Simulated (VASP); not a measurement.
Level of theory: PW91 GGA, VASP's PBE PAW potentials (set 64) (plane waves; VASP).

VASP ran on this input.

File KPOINTS:
```
k-points along high-symmetry lines
10
Line-mode
Reciprocal
  0.000000   0.000000   0.000000 ! GAMMA
 -0.000000   0.500000   0.000000 ! M

 -0.000000   0.500000   0.000000 ! M
 -0.333333   0.666667   0.000000 ! K

 -0.333333   0.666667   0.000000 ! K
  0.000000   0.000000   0.000000 ! GAMMA

  0.000000   0.000000   0.000000 ! GAMMA
  0.000000   0.000000   0.500000 ! A

  0.000000   0.000000   0.500000 ! A
 -0.000000   0.500000   0.500000 ! L

 -0.000000   0.500000   0.500000 ! L
 -0.333333   0.666667   0.500000 ! H

 -0.333333   0.666667   0.500000 ! H
  0.000000   0.000000   0.500000 ! A

 -0.000000   0.500000   0.500000 ! L
 -0.000000   0.500000   0.000000 ! M

 -0.333333   0.666667   0.500000 ! H
 -0.333333   0.666667   0.000000 ! K
```

**INCAR**
```
ALGO = Normal
EDIFF = 1E-7
ENCUT = 520
GGA = 91
ICHARG = 11
ISMEAR = 0
ISPIN = 2
LASPH = T
LCHARG = F
LMAXMIX = 4
LORBIT = 11
LREAL = F
LWAVE = F
MAGMOM = 2*1.6
NELM = 100
PREC = Accurate
SIGMA = 0.05
SYSTEM = Co
```

File POSCAR:
```
Co
2.4939110
  0.4999999572  -0.8660254226   0.0000000000
  0.4999999572   0.8660254226   0.0000000000
  0.0000000000   0.0000000000   1.6128009571
Co
2
direct
  0.3333330000   0.6666670000   0.2500000000
  0.6666670000   0.3333330000   0.7500000000
```

POTCAR, in this order: Co (PBE.64 set). Program: vasp_std. Read from the step before: CHGCAR.

The run wrote:

File OUTCAR:
```
 ion  position               nearest neighbor table
   1  0.333  0.667  0.250-   2 2.47   2 2.47   2 2.47   2 2.47   2 2.47   2 2.47
   2  0.667  0.333  0.750-   1 2.47   1 2.47   1 2.47   1 2.47   1 2.47   1 2.47
  LATTYP: Found a hexagonal cell.
 ALAT       =     2.4939109871
 C/A-ratio  =     1.6128009654
 Subroutine PRICEL returns:
 Original cell was already a primitive cell.
 Subroutine GETGRP returns: Found 24 space group operations
The static configuration has the point symmetry D_3d.
 The point group associated with its full space group is D_6h.
The dynamic configuration has the point symmetry D_3d.
The overall configuration has the point symmetry D_3d.
 Subroutine INISYM returns: Found 24 space group operations
   k-points           NKPTS =     90   k-points in BZ     NKDIM =     90   number of bands    NBANDS=     15
   number of dos      NEDOS =    301   number of ions     NIONS =      2
   total plane-waves  NPLWV =  12000
   dimension x,y,z NGX =    20 NGY =   20 NGZ =   30
   dimension x,y,z NGXF=    40 NGYF=   40 NGZF=   60
   ions per type =               2
   PREC   = accura    normal or accurate (medium, high low for compatibility)
   ISTART =      0    job   : 0-new  1-cont  2-samecut
   ICHARG =     11    charge: 1-file 2-atom 10-const
   ISPIN  =      2    spin polarized calculation?
   LNONCOLLINEAR =      F non collinear calculations
   LSORBIT =      F    spin-orbit coupling
   INIWAV =      1    electr: 0-lowe 1-rand  2-diag
   ENCUT  =  520.0 eV  38.22 Ry    6.18 a.u.   4.64  4.64  7.48*2*pi/ulx,y,z
   NELM   =    100;   NELMIN=  2; NELMDL= -5     # of ELM steps
   EDIFF  = 0.1E-06   stopping-criterion for ELM
   LREAL  =      F    real-space projection
   NLSPLINE    = F    spline interpolate recip. space projectors
   LMAXMIX     =    4 max onsite mixed and CHGCAR
   VOSKOWN=      0    Vosko Wilk Nusair interpolation
   EDIFFG = 0.1E-05   stopping-criterion for IOM
   NSW    =      0    number of steps for IOM
   NBLOCK =      1;   KBLOCK =      1    inner block; outer block
   IBRION =     -1    ionic relax: 0-MD 1-quasi-New 2-CG
   NFREE  =      0    steps in history (QN), initial steepest desc. (CG)
   ISIF   =      2    stress and relaxation
...
```

OSZICAR:
```
       N       E                     dE             d eps       ncg     rms          rms(c)
DAV:   1     0.783731972988E+02    0.78373E+02   -0.85409E+03  5504   0.162E+03
DAV:   2    -0.120007242917E+02   -0.90374E+02   -0.83340E+02  5421   0.251E+02
DAV:   3    -0.141611870868E+02   -0.21605E+01   -0.21153E+01  6660   0.541E+01
DAV:   4    -0.141962118340E+02   -0.35025E-01   -0.35018E-01  8219   0.522E+00
DAV:   5    -0.141964084354E+02   -0.19660E-03   -0.19660E-03  6682   0.411E-01
DAV:   6    -0.141964164409E+02   -0.80055E-05   -0.80064E-05  8228   0.498E-02
DAV:   7    -0.141964164810E+02   -0.40086E-07   -0.39195E-07  5930   0.449E-03
   1 F= -.14196416E+02 E0= -.14194949E+02  d E =-.293503E-02  mag=     3.1255
```

File OUTCAR:
```



 magnetization (x)

# of ion       s       p       d       tot
------------------------------------------
    1       -0.013  -0.043   1.672   1.616
    2       -0.013  -0.043   1.672   1.616
--------------------------------------------------
tot         -0.026  -0.085   3.344   3.233
```
(Selected blocks of OUTCAR.)

### OUTCAR
```
 val. band max:       10.0635525870   @ k =   0.0000   0.0000   0.1111

 cond. band min:      10.0785496520   @ k =   0.0000   0.3889   0.5000



 spin component 1

 k-point     1 :       0.0000    0.0000    0.0000
  band No.  band energies     occupation
      1       1.3411      1.00000
      2       5.1276      1.00000
      3       7.6772      1.00000
      4       7.6886      1.00000
      5       7.6886      1.00000
      6       8.0049      1.00000
      7       8.0049      1.00000
      8       8.3463      1.00000
      9       8.3463      1.00000
     10       9.4673      1.00000
     11       9.4673      1.00000
     12      10.2199      0.00001
     13      16.6792      0.00000
     14      32.2428      0.00000
     15      34.7211      0.00000

 k-point     2 :       0.0000    0.0556    0.0000
  band No.  band energies     occupation
      1       1.4495      1.00000
      2       5.1935      1.00000
      3       7.5369      1.00000
      4       7.7395      1.00000
      5       7.8145      1.00000
      6       7.9800      1.00000
      7       8.0499      1.00000
      8       8.2916      1.00000
      9       8.3137      1.00000
     10       8.9825      1.00000
     11       9.4816      1.00000
     12      10.8328      0.00000
     13      16.6972      0.00000
     14      31.4249      0.00000
     15      33.1661      0.00000

 k-point     3 :       0.0000    0.1111    0.0000
  band No.  band energies     occupation
      1       1.7701      1.00000
      2       5.3772      1.00000
      3       7.3634      1.00000
      4       7.8791      1.00000
      5       7.8884      1.00000
      6       7.9921      1.00000
      7       8.0156      1.00000
      8       8.1811      1.00000
      9       8.2248      1.00000
     10       8.5088      1.00000
     11       9.5179      1.00000
     12      11.8044      0.00000
     13      16.7559      0.00000
     14      29.1169      0.00000
...
```

The density is held fixed in this step and the k-points lie on lines, not on a mesh that samples the whole zone, so the total energy and stress have no physical meaning, and the Fermi filling and moments are only rough. Co is a metal: the printed band edges are just the levels next to the Fermi level on these lines, not a gap.

The crystal is ferromagnetic Co in the hcp structure. It was relaxed first.
